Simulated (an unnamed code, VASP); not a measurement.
**W2CCl2 (W2CCl2 MXene, 1 layer) in two plane-wave programs**

Wanted: the spread between two codes on one cell, functional and k mesh. Of the first pair: The structure shown is the start of the unnamed-code relaxation below; VASP solves that cell, so the two are compared at the walk's first step.

Calculated with the unnamed code; plane waves, with VASP 6.6.1 beside it; PBE.

## (1) Set-up

The cell holds 5 atoms: 2 Cl, 2 W and 1 C. Its edges and angles: a = 3.125 Å, b = 3.125 Å, c = 20.863 Å, α = 90.0°, β = 90.0°, γ = 120.0°. Vacuum lies along c.

## (2) the unnamed code: relaxation, PBE

The unnamed code runs on its default PAW (the set named soft_2) files.

The two programs are compared at the cell with which this relaxation starts, whose forces are those of its first step.

File input.yaml:

```yaml
crystal:
  lattice:
    - [3.125408, 0.0, 0.0]
    - [-1.562704, 2.7066827252, 0.0]
    - [0.0, 0.0, 20.8631248233]
  atoms:
    - { symbol: Cl, position: [0.3333333333, 0.6666666667, 0.3594859382] }
    - { symbol: W, position: [0.6666666667, 0.3333333333, 0.4408907947] }
    - { symbol: C, position: [0.0, 0.0, 0.5] }
    - { symbol: W, position: [0.3333333333, 0.6666666667, 0.5591092053] }
    - { symbol: Cl, position: [0.6666666667, 0.3333333333, 0.6405140618] }
kpoints:
  mp_grid: { grid: [12, 12, 1] }
hamiltonian:
  xc: pbe
scf:
  occupations: { method: fermi_dirac, width: 0.05 }
  convergence: { dr2_threshold: 1.0e-08 }
efield:
  axis: 3
  dipole_correction: true
  ramp_position: 0.97
  ramp_width: 0.04
relax:
  f_tol: 0.01
  cell: { fix: [c, alpha, beta] }
output:
  write_potential: true
  write_density: true
  volumetric_format: npy
```

Run with:

```bash
dft run input.yaml --threads 4 --pin off --max-ram 8192MiB --backend cpu --events-out ev --progress --plain --runs-dir out
```

Numbers of over 12 decimals in the logs are rounded to 6 here.

Output:

```text
Warning: relax.cell: scf.convergence.dr2_threshold = 1e-8 eV is looser than the 5e-10 eV advised for a relaxation that steers and ends on the stress (1e-10 eV for each atom of the cell: 5). What an SCF threshold leaves in a stress goes as its square root, and in the free energy as the threshold itself, and one threshold admits the most on a small cell: [figures from the program's tests cut] Set scf.convergence.dr2_threshold to 5e-10 eV or tighter. The threshold is an SCF's pass mark: one that does not reach it within its budget of iterations ends unconverged, or closes short of it on a stop that the run arms, and scf.convergence.dr2_threshold's page says what that costs each kind of run
Engine: dft, aarch64-unknown-linux-gnu
Pseudopotentials: kind: paw
Pseudopotential: Cl, paw, valence charge 7, recommended cutoff 420 eV (normal), Cl.paw
Pseudopotential: W, paw, valence charge 14, recommended cutoff 420 eV (normal), W.paw
Pseudopotential: C, paw, valence charge 4, recommended cutoff 420 eV (normal), C.paw
Functional definition: PBE
  parameter kappa = 0.804
  parameter beta = 0.066725
  exchange = pbe_x(kappa = kappa, mu = beta*pi^2/3)
  correlation = pbe_c(beta = beta)
Crystal: 5 atoms, lattice volume = 176.491 Å³
Basis set: ecut = 420 eV, 3465 PW (Γ), exchange–correlation on 48×48×288 points (8 copies of the dense FFT grid, shifted against one another)
Bands: 28, of which v1, the nominal top of the filled ones, is band 23 counted from 1 (22 counted from 0)
Symmetry: 6 space group operations
k-points: 19 of 144 (time reversal used)
Non-local potential: Cl, projectors of the file, l = 0: 2, l = 1: 2, l = 2: 2
Non-local potential: W, projectors of the file, l = 0: 3, l = 1: 2, l = 2: 2, l = 3: 1
Non-local potential: C, projectors of the file, l = 0: 2, l = 1: 2, l = 2: 1
PAW form: soft (Blöchl's): semilocal exchange-correlation on the pseudo side does not see the compensation charge
PAW one-centre angular grid: Cl, 110 points (default); XC on 64 Gauss nodes
PAW one-centre angular grid: W, 590 points (default); XC on 64 Gauss nodes
PAW one-centre angular grid: C, 110 points (default); XC on 64 Gauss nodes
Initial density: superposition of atomic densities (neutral atoms: chi_scale 0, normalization atom), corrected by the library's trained network
Initial wavefunctions: pseudopotential atomic-orbital guess
Functional: x = pbe(κ = 0.804, μ = 0.219515), c = pbe(β = 0.066725)
SCF iter   1: F=—  HF=-23179.230438 eV  |F-HF|=—  |Δ(HF+E_count)|=         —  Δρ=9.97e-3  dr2=9.02e-1  ethr=1.77e-3  p=0.000 e·Å  D=4.61e-4 V/Å  ΔV_dip=-0.01 eV  dr2_dipole=3.90e-6  V_vac-E_F(+/−)=4.64/4.65 eV  ⟨swp⟩=8.5  Hψ=2981  notcnv=0
efield: sawtooth ramp at fractional position 0.9700 (set: `efield.ramp_position`, or a place that a band, a saddle search or an elastic batch's reference lends), width 0.0400; the density the first Hamiltonian is built on has a dipole p = 0.000 e·Å; the dipole correction subtracts the counter field D = 4.61e-4 V/Å, which shifts the + side's vacuum level by -0.01 eV against the − side's; the planar-averaged density in the ramp window peaks in size at 1.6e-5 e/Å³
preconditioner: auto → LDOS  [metal: Δε(μ)=0.075 eV  Ē_g=8.820 eV  σ=0.050 eV  W_gap=0.36  n_scr=14 (ndim 8)  ℏωp=15.3 eV  f_vac=0.570  D(μ)=3.72/eV (n_scr^D=12)  β→1.0]
SCF iter   2: F=—  HF=-23179.117472 eV  |F-HF|=—  |Δ(HF+E_count)|=   1.13e-1  Δρ=3.78e-3  dr2=4.71e-2  ethr=1.77e-3  p=0.000 e·Å  D=1.51e-4 V/Å  ΔV_dip=-0.00 eV  dr2_dipole=1.36e-5  V_vac-E_F(+/−)=3.65/3.66 eV  ⟨swp⟩=2.1  Hψ=849  notcnv=0
SCF iter   3: F=—  HF=-23179.112385 eV  |F-HF|=—  |Δ(HF+E_count)|=   5.09e-3  Δρ=2.25e-3  dr2=2.11e-2  ethr=1.02e-4  p=0.000 e·Å  D=3.88e-5 V/Å  ΔV_dip=-0.00 eV  dr2_dipole=1.81e-7  V_vac-E_F(+/−)=3.67/3.67 eV  ⟨swp⟩=2.9  Hψ=1156  notcnv=0
SCF iter   4: F=—  HF=-23179.108773 eV  |F-HF|=—  |Δ(HF+E_count)|=   3.61e-3  Δρ=6.73e-4  dr2=1.33e-3  ethr=4.58e-5  p=0.000 e·Å  D=1.57e-5 V/Å  ΔV_dip=-0.00 eV  dr2_dipole=1.03e-8  V_vac-E_F(+/−)=3.56/3.56 eV  ⟨swp⟩=2.0  Hψ=840  notcnv=0
SCF iter   5: F=—  HF=-23179.108398 eV  |F-HF|=—  |Δ(HF+E_count)|=   3.75e-4  Δρ=1.70e-4  dr2=7.89e-5  ethr=2.90e-6  p=0.000 e·Å  D=1.29e-6 V/Å  ΔV_dip=-0.00 eV  dr2_dipole=8.31e-9  V_vac-E_F(+/−)=3.57/3.57 eV  ⟨swp⟩=2.8  Hψ=1075  notcnv=0
SCF iter   6: F=—  HF=-23179.108427 eV  |F-HF|=—  |Δ(HF+E_count)|=   2.88e-5  Δρ=4.05e-5  dr2=2.20e-6  ethr=1.71e-7  p=-0.000 e·Å  D=-1.24e-6 V/Å  ΔV_dip=0.00 eV  dr2_dipole=2.69e-9  V_vac-E_F(+/−)=3.57/3.57 eV  ⟨swp⟩=2.3  Hψ=889  notcnv=0
[...]
SCF iter   5: F=-23180.495064 eV  HF=-23180.495064 eV  |F-HF|=6.31e-9  |Δ(HF+E_count)|=   1.53e-8  Δρ=4.78e-7  dr2=6.94e-10  ethr=2.17e-11  p=-0.000 e·Å  D=-9.00e-7 V/Å  ΔV_dip=0.00 eV  dr2_dipole=3.96e-11  V_vac-E_F(+/−)=4.04/4.04 eV  ⟨swp⟩=10.1  Hψ=3960  notcnv=0
SCF 13 converged in 5 iterations: F = -23180.495064 eV  dr2 = 6.94e-10
relax step  13: F+E_penalty+E_count = -23180.49506403 eV  Δ(F+E_penalty+E_count) = -3.130e-5 eV  max|allowed force component| = 6.704e-3 eV/Å  Δτ_max = 0.0015 Å  P = +0.015 GPa  Ω = 206.497 Å³  energy of the carried Pulay correction = -6.441e-5 eV  fix = [c, alpha, beta]  reactions: c +0.006 GPa  (5 SCF iters, accepted)
iter 1 solved again at ethr=3.72e-8 eV; its pass at ethr=3.10e-3 eV (dr2=1.71e-5 eV) is discarded
SCF iter   1: F=—  HF=-23180.495054 eV  |F-HF|=—  |Δ(HF+E_count)|=         —  Δρ=1.08e-5  dr2=7.93e-9  ethr=3.72e-8  p=-0.000 e·Å  D=-9.00e-7 V/Å  ΔV_dip=0.00 eV  dr2_dipole=4.43e-12  V_vac-E_F(+/−)=4.04/4.04 eV  ⟨swp⟩=5.3  Hψ=5184  notcnv=0
efield: sawtooth ramp at fractional position 0.9700 (set: `efield.ramp_position`, or a place that a band, a saddle search or an elastic batch's reference lends), width 0.0400; the density the first Hamiltonian is built on has a dipole p = -0.000 e·Å; the dipole correction subtracts the counter field D = -9.00e-7 V/Å, which shifts the + side's vacuum level by +0.00 eV against the − side's; the planar-averaged density in the ramp window peaks in size at 2.5e-6 e/Å³
preconditioner: auto → LDOS  [insulator: Δε(μ)=0.123 eV  Ē_g=8.714 eV  σ=0.050 eV  W_gap=0.54  n_scr=14 (ndim 8)  ℏωp=14.2 eV  f_vac=0.594  D(μ)=1.97/eV (n_scr^D=8)  ε∞_Penn≈3.6  β→1.0]
SCF iter   2: F=—  HF=-23180.495121 eV  |F-HF|=—  |Δ(HF+E_count)|=   6.73e-5  Δρ=7.68e-7  dr2=1.98e-9  ethr=1.72e-11  p=-0.000 e·Å  D=-1.34e-6 V/Å  ΔV_dip=0.00 eV  dr2_dipole=8.10e-11  V_vac-E_F(+/−)=4.04/4.04 eV  ⟨swp⟩=17.3  Hψ=5174  notcnv=0
SCF iter   3: F=-23180.495121 eV  HF=-23180.495121 eV  |F-HF|=1.64e-7  |Δ(HF+E_count)|=   1.61e-7  Δρ=3.08e-7  dr2=3.14e-10  ethr=4.30e-12  p=-0.000 e·Å  D=-6.79e-7 V/Å  ΔV_dip=0.00 eV  dr2_dipole=2.98e-11  V_vac-E_F(+/−)=4.04/4.04 eV  ⟨swp⟩=7.6  Hψ=3864  notcnv=0
SCF 14 converged in 3 iterations: F = -23180.495121 eV  dr2 = 3.14e-10
relax step  14: F+E_penalty+E_count = -23180.49512104 eV  Δ(F+E_penalty+E_count) = -5.701e-5 eV  max|allowed force component| = 6.672e-3 eV/Å  Δτ_max = 0.0000 Å  P = +0.015 GPa  Ω = 206.497 Å³  fix = [c, alpha, beta]  reactions: c +0.006 GPa  stress off target by 2.00e-2 GPa on what of the cell is left free  SCF on the basis re-selected at this cell (its energy is not comparable with the rows above)  (3 SCF iters)
basis re-selected at this cell: Δ(F+E_penalty+E_count) = -5.701e-5 eV, ΔP = +0.000 GPa vs the last step (what re-selecting the basis moved, of the pressure what is left beyond the Pulay correction that the steps carried, after the strain that the cell walked since its last selection, with what the two solves' SCF thresholds leave and, on support functions, any second-order correction that the steps lacked; it is no m [...]
WARN: The input density's exchange-correlation potential varies sharply where the density is thin. Do not read a vacuum level from v_tot or v_xc, or from such a field of the output density. On a cell that repeats whose density bears no net charge and no dipole along the vacuum's axis use v_es (v_loc + v_h of the components); under efield.dipole_correction with no amplitude use v_es + v_field, which holds any external [...]
SCF converged after 3 iterations
Free energy (F): -23180.495121 eV
Harris-Foulkes:  -23180.495121 eV  (|F-HF|=1.64e-7)
Internal energy: -23180.478195 eV  (E = F + TS)
E sigma→0 (E₀):  -23180.486658 eV
Entropy (-TS):   -0.016926 eV (-3.385 meV/atom)
Fermi energy:    2.907175 eV
Dipole field:    D = -0.000008 V/Å  (p = -0.000009 e·Å, saw-weighted, corrected)
Work function:   Φ+ = 4.0407 eV   Φ− = 4.0405 eV
Levels:          The Fermi level and band energies are counted from a zero that moves with the ramp; work functions are not
--- Per-component energies (eV) ---
  E_band       = -852.712252
  E_kinetic    = 1315.620114
  E_local      = -36408.039058  (includes V_loc(G=0)·N_el)
  E_nonlocal   = 87.128415
  E_hartree    = 17592.402401
  E_xc         = -795.848903
  E_vxc        = -780.914923  (∫ρ·V_xc dr)
  E_paw        = -18543.393807  (= ΣΔE_a)
  E_vpaw       = -251.311511  (= ΣTr[D̂ρ^β])
  E_aug_tail   = 0.000062  (compensation charges beyond the density's cutoff)
  E_efield     = 0.000000  (sawtooth field / dipole correction)
  E_vefield    = 0.000076  (∫n·V_field dr)
  E_ewald      = 13571.652581
  E_smearing   = -0.016926  (= −TS)
  E_closure    = -0.000000  (closes the sum)
  Σ components = -23180.495121   (vs F -23180.495121, Δ=0.00e0)
--- Forces (eV/Å), atoms counted from 1 ---
  atom   1  Cl     0.00000000     0.00000000     0.00070600
  atom   2  W      0.00000000    -0.00000000    -0.00666800
  atom   3  C      0.00000000    -0.00000000     0.00000615
  atom   4  W      0.00000000     0.00000000     0.00667461
  atom   5  Cl    -0.00000000    -0.00000000    -0.00070721
  max |Σ_I F_I| component: 1.16e-5 eV/Å
--- Stress (GPa, compression-positive) ---
        0.019988      -0.000000       0.000000
        0.000000       0.019988       0.000000
       -0.000000       0.000000       0.006326
  P = ⅓ Tr σ = 0.0154 GPa (0.154 kbar)
--- Band table (eV; the first three rows and the last of 19) ---
  k-point 0: bands = [... 19 lower, -0.7490, -0.4599, -0.4599, 2.8251, 3.2922, 3.6076, 3.6076, 4.4613, ... 1 higher]
  k-point 1: bands = [... 19 lower, -1.0195, -0.3704, -0.1732, 2.7687, 3.1752, 3.6141, 3.9578, 4.4449, ... 1 higher]
  k-point 2: bands = [... 19 lower, -1.2895, -0.5186, 0.2403, 2.4960, 3.0198, 3.6361, 4.4636, 4.8063, ... 1 higher]
  k-point 18: bands = [... 19 lower, -1.4902, 0.8248, 0.9613, 0.9613, 4.0820, 4.0820, 4.4825, 5.8597, ... 1 higher]
--- Relaxed structure (12 steps of the walk, 11 accepted, 2 SCFs on fresh bases) ---
  F+E_penalty+E_count = -23180.49512104 eV   max|allowed force component| = 6.672e-3 eV/Å   (the final SCF, on the basis selected at the relaxed cell)
  cell:  # Å, volume = 206.4965 Å³
    - [3.380659, 0, 0]
    - [-1.690330, 2.927737, 0]
    - [0, 0, 20.8631248233]
  atoms:
    - { symbol: Cl, position: [0.333333, 0.666667, 0.369291] }
    - { symbol: W, position: [0.666667, 0.333333, 0.456094] }
    - { symbol: C, position: [0, 0, 0.500000] }
    - { symbol: W, position: [0.333333, 0.666667, 0.543906] }
    - { symbol: Cl, position: [0.666667, 0.333333, 0.630709] }
```

Run time: 57 s. Hardware: 4 threads of Arm Neoverse N1, shared host; peak memory 0.52 GiB.

## (3) VASP: single point, PBE, start cell, pair 1

The same cell, functional, mesh and smearing now go to VASP, with its own data sets.

Lines of VASP's logs that name or quote its potential files are left out.

File INCAR:

```
SYSTEM = W2CCl2
PREC = Accurate
ENCUT = 520
EDIFF = 1E-06
NELM = 120
ISMEAR = -1
SIGMA = 0.05
LREAL = .FALSE.
ALGO = Normal
GGA = PE
NBANDS = 21
LASPH = .TRUE.
LORBIT = 11
LWAVE = .FALSE.
LCHARG = .FALSE.
ISIF = 2
LDIPOL = .TRUE.
IDIPOL = 3
DIPOL = 0.5 0.5 0.5
LVHAR = .TRUE.
GGA_COMPAT = .FALSE.
EFERMI = MIDGAP
NELMDL = -8
KPAR = 2
```

File POSCAR:

```
W2CCl2
1.0
    3.1254080000      0.0000000000      0.0000000000
   -1.5627040000      2.7066830000      0.0000000000
    0.0000000000      0.0000000000     20.8631250000
Cl W C
2 2 1
Direct
    0.3333333333      0.6666666667      0.3594859351
    0.6666666667      0.3333333333      0.6405140649
    0.6666666667      0.3333333333      0.4408908061
    0.3333333333      0.6666666667      0.5591091939
    0.0000000000      0.0000000000      0.5000000000
```

File KPOINTS:

```
Automatic mesh
0
Gamma
12 12 1
0 0 0
```

PAW data sets: Cl, W and C (PBE family, release 64).

Run with:

```bash
mpirun -np 2 vasp_std
```

Output:

```text
[banner, memory and clock lines left out]
running    2 mpi-ranks, on    1 nodes
 distrk:  each k-point on    1 cores,    2 groups
 distr:  one band on    1 cores,    1 groups

 POSCAR found type information on POSCAR ClW C
 POSCAR found :  3 types and       5 ions
 LDA part: xc-table for (Slater+PW92), standard interpolation
 POSCAR, INCAR and KPOINTS ok, starting setup
 FFT: planning ... GRIDC
 FFT: planning ... GRID_SOFT
 FFT: planning ... GRID
 WAVECAR not read
 entering main loop
       N       E                     dE             d eps       ncg     rms          rms(c)
DAV:   1     0.225127191023E+03    0.22513E+03   -0.12137E+04   798   0.116E+03
DAV:   2    -0.177333180064E+02   -0.24286E+03   -0.23404E+03  1180   0.261E+02
DAV:   3    -0.424689588819E+02   -0.24736E+02   -0.23992E+02  1002   0.888E+01
DAV:   4    -0.433629408925E+02   -0.89398E+00   -0.88223E+00  1204   0.184E+01
DAV:   5    -0.433842798664E+02   -0.21339E-01   -0.21309E-01  1091   0.267E+00
DAV:   6    -0.433853245254E+02   -0.10447E-02   -0.10441E-02  1268   0.536E-01
DAV:   7    -0.433853575339E+02   -0.33008E-04   -0.33006E-04  1117   0.829E-02
DAV:   8    -0.433853595575E+02   -0.20236E-05   -0.20235E-05  1159   0.189E-02    0.391E+01
DAV:   9    -0.385072797092E+02    0.48781E+01   -0.27464E+01  1128   0.262E+01    0.154E+01
DAV:  10    -0.384427305409E+02    0.64549E-01   -0.18624E+00   948   0.903E+00    0.715E+00
DAV:  11    -0.384252884521E+02    0.17442E-01   -0.35479E-01  1005   0.310E+00    0.765E-01
DAV:  12    -0.384086851486E+02    0.16603E-01   -0.72559E-02  1091   0.149E+00    0.543E-01
DAV:  13    -0.384088386204E+02   -0.15347E-03   -0.65591E-03   989   0.511E-01    0.387E-01
DAV:  14    -0.384083956645E+02    0.44296E-03   -0.20191E-03  1093   0.229E-01    0.207E-01
DAV:  15    -0.384083143344E+02    0.81330E-04   -0.10705E-03  1099   0.172E-01    0.726E-02
DAV:  16    -0.384082888388E+02    0.25496E-04   -0.13144E-04  1038   0.658E-02    0.335E-02
DAV:  17    -0.384083656276E+02   -0.76789E-04   -0.23306E-04   979   0.752E-02    0.418E-02
DAV:  18    -0.384083824212E+02   -0.16794E-04   -0.31098E-05  1049   0.280E-02    0.215E-02
DAV:  19    -0.384084254509E+02   -0.43030E-04   -0.25811E-05   972   0.225E-02    0.641E-03
DAV:  20    -0.384084495155E+02   -0.24065E-04   -0.34303E-06   884   0.739E-03    0.164E-03
DAV:  21    -0.384084621313E+02   -0.12616E-04   -0.17234E-06   796   0.393E-03    0.151E-03
DAV:  22    -0.384084648903E+02   -0.27590E-05   -0.28021E-07   668   0.206E-03    0.532E-04
DAV:  23    -0.384084658561E+02   -0.96574E-06   -0.25197E-07   622   0.183E-03
   1 F= -.38408466E+02 E0= -.38392071E+02  d E =-.327900E-01
```

OUTCAR, selected parts (step 3):

```text
ion  position               nearest neighbor table
   1  0.333  0.667  0.359-   3 2.48   3 2.48   3 2.48
   2  0.667  0.333  0.641-   4 2.48   4 2.48   4 2.48
   3  0.667  0.333  0.441-   5 2.19   5 2.19   5 2.19   1 2.48   1 2.48   1 2.48   4 3.06   4 3.06
                             4 3.06
   4  0.333  0.667  0.559-   5 2.19   5 2.19   5 2.19   2 2.48   2 2.48   2 2.48   3 3.06   3 3.06
                             3 3.06
   5  0.000  0.000  0.500-   3 2.19   4 2.19   3 2.19   4 2.19   3 2.19   4 2.19

  LATTYP: Found a hexagonal cell.
 ALAT       =     3.1254080000
 C/A-ratio  =     6.6753284691

 Subroutine GETGRP returns: Found 12 space group operations
 (whereof 12 operations were pure point group operations)

The static configuration has the point symmetry D_3d.

 Found     19 irreducible k-points:

   k-points           NKPTS =     19   k-points in BZ     NKDIM =     19   number of bands    NBANDS=     21

   dimension x,y,z NGX =    24 NGY =   24 NGZ =  160
   dimension x,y,z NGXF=    48 NGYF=   48 NGZF=  320

   ENCUT  =  520.0 eV  38.22 Ry    6.18 a.u.   5.81  5.81 38.79*2*pi/ulx,y,z

   NELECT =      30.0000    total number of electrons

 k-points in reciprocal lattice and weights: Automatic mesh
   0.00000000  0.00000000  0.00000000       0.007
   0.08333333  0.00000000  0.00000000       0.042
   0.16666667  0.00000000  0.00000000       0.042
   0.25000000  0.00000000  0.00000000       0.042
   0.33333333  0.00000000  0.00000000       0.042
   0.41666667  0.00000000  0.00000000       0.042
   0.50000000  0.00000000  0.00000000       0.021
   0.08333333  0.08333333  0.00000000       0.042
   0.16666667  0.08333333  0.00000000       0.083
[...]
0.33333333  0.25000000  0.00000000       0.083
   0.33333333  0.33333333  0.00000000       0.014

 dipolmoment           0.000000      0.000000     -0.000000 electrons x Angstroem

 average (electrostatic) potential at core
       1 -97.0244       2 -97.0244       3 -45.6135       4 -45.6135       5 -54.5614

 E-fermi :   1.3516

 k-point     1 :       0.0000    0.0000    0.0000
  band No.  band energies     occupation
    ...
     13      -1.3093      2.00000
     14      -0.7383      2.00000
     15      -0.7383      2.00000
     16       1.3170      1.33219
     17       1.3170      1.33218
     18       1.4876      0.12358
     19       1.4876      0.12358
     20       1.9872      0.00001
     21       4.0499      0.00000

 k-point     2 :       0.0833    0.0000    0.0000
  band No.  band energies     occupation
    ...
     13      -1.2343      2.00000
     14      -0.6958      2.00000
     15      -0.4951      2.00000
     16       1.2756      1.64103
     17       1.3598      0.91745
     18       1.4568      0.21721
     19       1.5631      0.02869
     20       2.3888      0.00000
     21       4.2617      0.00000

 k-point     3 :       0.1667    0.0000    0.0000
  band No.  band energies     occupation
    ...
     13      -1.6507      2.00000
     14      -0.3646      2.00000
     15       0.0010      2.00000
     16       1.1175      1.98163
     17       1.3870      0.65982
     18       1.6275      0.00799
     19       1.9368      0.00002
     20       3.2257      0.00000
     21       4.7673      0.00000

  Total        0.0741339      0.0741340      4.8512433      0.0000000      0.0000000      0.0000000
  in kB        0.6729832      0.6729833     44.0392753      0.0000000      0.0000000      0.0000000
  external PRESSURE =      15.1284139 kB  Pullay stress =       0.0000000 kB

  energy-cutoff  :      520.00
  volume of cell :      176.49
      direct lattice vectors                 reciprocal lattice vectors
     3.125408000  0.000000000  0.000000000     0.319958226  0.184727949  0.000000000
    -1.562704000  2.706683000  0.000000000     0.000000000  0.369455899  0.000000000
     0.000000000  0.000000000 20.863125000     0.000000000  0.000000000  0.047931458

 POSITION                                       TOTAL-FORCE (eV/Angst)
 -----------------------------------------------------------------------------------
     -0.00000      1.80446      7.50000         0.000000      0.000000     -1.630409
      1.56270      0.90223     13.36313        -0.000000     -0.000000      1.630409
      1.56270      0.90223      9.19836         0.000000      0.000000      1.890480
     -0.00000      1.80446     11.66477         0.000000      0.000000     -1.890480
      0.00000      0.00000     10.43156        -0.000000      0.000000      0.000000
 -----------------------------------------------------------------------------------
    total drift:                                0.000000     -0.000000     -0.000000

  FREE ENERGIE OF THE ION-ELECTRON SYSTEM (eV)
  ---------------------------------------------------
  free  energy   TOTEN  =       -38.4084658561 eV

  energy  without entropy=      -38.3756758118  energy(sigma->0) =      -38.39207083

 vacuum level on the upper side and lower side of the slab         4.912         4.912

 total charge
# of ion       s       p       d       tot
------------------------------------------
    1        1.609   3.527   0.000   5.136
    2        1.609   3.527   0.000   5.136
    3        0.509   0.621   4.281   5.411
    4        0.509   0.621   4.281   5.411
    5        0.848   1.568   0.000   2.415
--------------------------------------------------
tot          5.083   9.864   8.562  23.510

[... 3 further parts left out ...]
```

(Part 1 of 2 ends here.)

[Lines on the potential files, build, host, timing and source positions are cut from VASP's logs without a mark.]

[Logs are printed without paths, hosts, clocks, repeated set-up lines and the standing remarks that a program may print on its own settings, such as how far it seeks lower states.]

[Hosts, paths, dates, database ids (printed as entryN), source tags and the programs' standing remarks are cut or masked in the printed files.]

[VASP runs that did not converge can be left out without a line of their own.]
